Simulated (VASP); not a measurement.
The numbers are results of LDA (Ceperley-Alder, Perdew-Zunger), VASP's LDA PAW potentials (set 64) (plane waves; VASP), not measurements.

VASP input:

File POSCAR:
```
CrO2
1
    4.2186363203    -0.0000000000     0.0000000000
   -0.0000000000     4.2186363203     0.0000000000
    0.0000000000     0.0000000000     2.7937359809
Cr O
2 4
Direct
  0.0000000000   0.0000000000   0.0000000000
  0.5000000000   0.5000000000   0.5000000000
  0.3014855454   0.3014855454   0.0000000000
  0.8014855454   0.1985144546   0.5000000000
  0.1985144546   0.8014855454   0.5000000000
  0.6985144546   0.6985144546   0.0000000000
```

### INCAR
```
# general
SYSTEM   =  CrO2
PREC     =  Accurate
ENCUT    =  620
LREAL    =  .FALSE.
LASPH    =  .TRUE.

# electronic loop
EDIFF    =  1E-6
NELM     =  100
ALGO     =  Normal
LMAXMIX  =  4

# smearing
ISMEAR   =  1
SIGMA    =  0.1

# spin
ISPIN    =  2
MAGMOM   =  2.0 2.0 -0.0 -0.0 -0.0 -0.0

# ions
IBRION   =  2
NSW      =  40
ISIF     =  3
EDIFFG   =  -0.02
PSTRESS  =  300

# output
LWAVE    =  .FALSE.
LCHARG   =  .FALSE.
LORBIT   =  10
```

KPOINTS:
```
Automatic mesh
0
Gamma
7 7 11
0 0 0
```

POTCAR, in this order: Cr_pv O (LDA.64 set). Program: vasp_std.

The moments were started parallel, and other spin orders were not tried in this run.

**Question.** Predict the energy per atom (σ→0), cell moment, band gap (on the k-mesh).

**Answer.** 
* **energy per atom (σ→0)**: -9.213 eV/atom
* **cell moment**: 3.96 μB
* **band gap (on the k-mesh)**: none (metal, semimetal or under 0.01 eV)

OSZICAR:
```
...
DAV:  10    -0.552804582066E+02    0.26977E-02   -0.13252E-01  8080   0.353E+00    0.106E+00
DAV:  11    -0.552790013558E+02    0.14569E-02   -0.10893E-02  9996   0.679E-01    0.624E-01
DAV:  12    -0.552783668242E+02    0.63453E-03   -0.32363E-03  9428   0.571E-01    0.307E-01
DAV:  13    -0.552783811983E+02   -0.14374E-04   -0.49220E-04  9548   0.190E-01    0.898E-02
DAV:  14    -0.552783716377E+02    0.95605E-05   -0.45366E-05  9228   0.545E-02    0.341E-02
DAV:  15    -0.552783674216E+02    0.42162E-05   -0.19319E-05  9520   0.324E-02    0.153E-02
DAV:  16    -0.552783671839E+02    0.23766E-06   -0.22689E-06  5696   0.113E-02
   1 F= -.45968570E+02 E0= -.45968529E+02  d E =-.459686E+02  mag=     3.9570
```

The compound is CrO2 in the rutile structure. It was relaxed first under an external pressure of 30 GPa. With PSTRESS set, F and E0 in the last line of OSZICAR include the pressure-volume term; the energy per atom above doesn't.
